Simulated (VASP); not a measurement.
Computed with PBE GGA with D3 dispersion (Becke-Johnson damping), VASP's PBE PAW potentials (set 64) (plane waves; VASP).

VASP input:

POSCAR:
```
PtSe2, 1 layers
3.7122490
  1.0000000763   0.0000000000   0.0000000000
 -0.5000000381   0.8660255350   0.0000000000
  0.0000000000   0.0000000000   5.0559687316
Se Pt
2 1
Direct
  0.6666670000   0.3333330000   0.4294756021
  0.3333330000   0.6666670000   0.5705243979
  0.0000000000   0.0000000000   0.5000000000
```

KPOINTS:
```
Automatic
0
G
 12 12 1
0 0 0
```

### INCAR
```
! general
SYSTEM  = PtSe2, 1 layers
PREC    = Normal
ENCUT   = 400   ! plane-wave cut-off (eV)
LREAL   = .FALSE.   ! projection in real space or not
LASPH   = .TRUE.   ! aspherical one-centre terms
SYMPREC = 1E-4

! electronic loop
EDIFF   = 1E-6   ! SCF stop (eV)
NELM    = 100   ! most electronic steps
NELMIN  = 4
ALGO    = Normal
LMAXMIX = 6

! smearing
ISMEAR  = 0   ! Gaussian
SIGMA   = 0.05   ! width (eV)

! functional
GGA     = PE   ! PBE
IVDW    = 12   ! D3, Becke-Johnson

! output
LWAVE   = .TRUE.
LCHARG  = .FALSE.
LORBIT  = 11
LVHAR   = .TRUE.
```

POTCAR, in this order: Se Pt (PBE.64 set). Program: vasp_std. Read from the step before: WAVECAR.

What VASP printed:

### OUTCAR
```
 ion  position               nearest neighbor table
   1  0.667  0.333  0.429-   3 2.52   3 2.52   3 2.52
   2  0.333  0.667  0.571-   3 2.52   3 2.52   3 2.52
   3  0.000  0.000  0.500-   1 2.52   2 2.52   1 2.52   2 2.52   1 2.52   2 2.52
  LATTYP: Found a hexagonal cell.
 ALAT       =     3.7122492833
 C/A-ratio  =     5.0559683457
 Subroutine PRICEL returns:
 Original cell was already a primitive cell.
 Subroutine GETGRP returns: Found 12 space group operations
The static configuration has the point symmetry D_3d.
The dynamic configuration has the point symmetry D_3d.
 Subroutine INISYM returns: Found 12 space group operations
 Subroutine IBZKPT returns following result:
 Found     19 irreducible k-points:

 Following reciprocal coordinates:
            Coordinates               Weight
  0.000000  0.000000  0.000000      1.000000
  0.083333  0.000000  0.000000      6.000000
  0.166667  0.000000  0.000000      6.000000
  0.250000  0.000000  0.000000      6.000000
  0.333333  0.000000  0.000000      6.000000
  0.416667  0.000000  0.000000      6.000000
  0.500000  0.000000  0.000000      3.000000
...
```

OSZICAR:
```
       N       E                     dE             d eps       ncg     rms          rms(c)
DAV:   1    -0.142891962837E+02   -0.14289E+02   -0.16709E-03   626   0.758E-01    0.616E-03
DAV:   2    -0.142891952707E+02    0.10130E-05   -0.25670E-06   741   0.182E-02    0.219E-03
DAV:   3    -0.142891950832E+02    0.18752E-06   -0.50914E-07   565   0.674E-03    0.119E-03
DAV:   4    -0.142891952065E+02   -0.12331E-06   -0.20657E-07   565   0.290E-03
   1 F= -.15183931E+02 E0= -.15183931E+02  d E =-.163315E-10
```

### OUTCAR
```
------------------------ aborting loop because EDIFF is reached ----------------------------------------
 Edisp (eV)   -0.89474
  FORCE on cell =-STRESS in cart. coord.  units (eV):
  Direction    XX          YY          ZZ          XY          YZ          ZX
  --------------------------------------------------------------------------------------
  Total      -0.18070    -0.18070    -0.09958    -0.00000     0.00000    -0.00000
  in kB      -1.29244    -1.29244    -0.71227    -0.00000     0.00000    -0.00000
  external pressure =       -1.10 kB  Pullay stress =        0.00 kB
  volume of cell :      224.00
      direct lattice vectors                 reciprocal lattice vectors
     3.712249283  0.000000000  0.000000000     0.269378461  0.155525715  0.000000000
    -1.856124642  3.214902426  0.000000000     0.000000000  0.311051431  0.000000000
     0.000000000  0.000000000 18.769014868     0.000000000  0.000000000  0.053279301
 POSITION                                       TOTAL-FORCE (eV/Angst)
 -----------------------------------------------------------------------------------
      1.85613      1.07163      8.06083        -0.000000      0.000000      0.024502
     -0.00000      2.14327     10.70818         0.000000      0.000000     -0.024502
      0.00000      0.00000      9.38451        -0.000000      0.000000      0.000000
 -----------------------------------------------------------------------------------
    total drift:                                0.000000      0.000000      0.000000
  FREE ENERGIE OF THE ION-ELECTRON SYSTEM (eV)
  ---------------------------------------------------
  free  energy   TOTEN  =       -15.1839312409 eV

  energy  without entropy=      -15.1839312409  energy(sigma->0) =      -15.18393124

 total charge

# of ion       s       p       d       tot
------------------------------------------
    1        1.477   2.248   0.056   3.782
    2        1.477   2.248   0.056   3.782
    3        0.675   0.696   7.993   9.364
--------------------------------------------------
tot          3.629   5.193   8.106  16.927
```
(Selected blocks of OUTCAR.)

OUTCAR:
```
 val. band max:       -2.6448483605   @ k =   0.0833   0.0000   0.0000

 cond. band min:      -1.2754830279   @ k =   0.2500   0.0000   0.0000


 Fermi energy:        -2.4311759013

 k-point     1 :       0.0000    0.0000    0.0000
  band No.  band energies     occupation
      1     -16.6703      2.00000
      2     -14.9109      2.00000
      3      -7.7740      2.00000
      4      -7.7239      2.00000
      5      -7.7238      2.00000
      6      -5.5118      2.00000
      7      -5.5118      2.00000
      8      -3.9412      2.00000
      9      -3.3103      2.00000
     10      -2.6482      2.00000
     11      -2.6482      2.00000
     12       0.3048      0.00000
     13       0.3048      0.00000
     14       1.8542      0.00000
     15       2.6070      0.00000

 k-point     2 :       0.0833    0.0000    0.0000
  band No.  band energies     occupation
      1     -16.5957      2.00000
      2     -14.9145      2.00000
      3      -7.7422      2.00000
      4      -7.6965      2.00000
      5      -7.6791      2.00000
      6      -5.6159      2.00000
      7      -5.5662      2.00000
      8      -4.1812      2.00000
      9      -3.1795      2.00000
     10      -2.7081      2.00000
     11      -2.6448      2.00000
     12      -0.1920      0.00000
     13       0.1915      0.00000
     14       2.1113      0.00000
     15       2.7422      0.00000

 k-point     3 :       0.1667    0.0000    0.0000
  band No.  band energies     occupation
      1     -16.3812      2.00000
      2     -14.9253      2.00000
      3      -7.7638      2.00000
      4      -7.5610      2.00000
      5      -7.4837      2.00000
      6      -5.9989      2.00000
      7      -5.6767      2.00000
      8      -4.6296      2.00000
      9      -2.9262      2.00000
     10      -2.8486      2.00000
     11      -2.7167      2.00000
     12      -1.0202      0.00000
     13      -0.0136      0.00000
     14       2.6491      0.00000
     15       3.0254      0.00000
...
```

Unless said otherwise, spin-orbit coupling is left out, though it shifts the bands of the heavy elements here.

The cell is a sheet with vacuum, built from PtSe2 (1T layered).
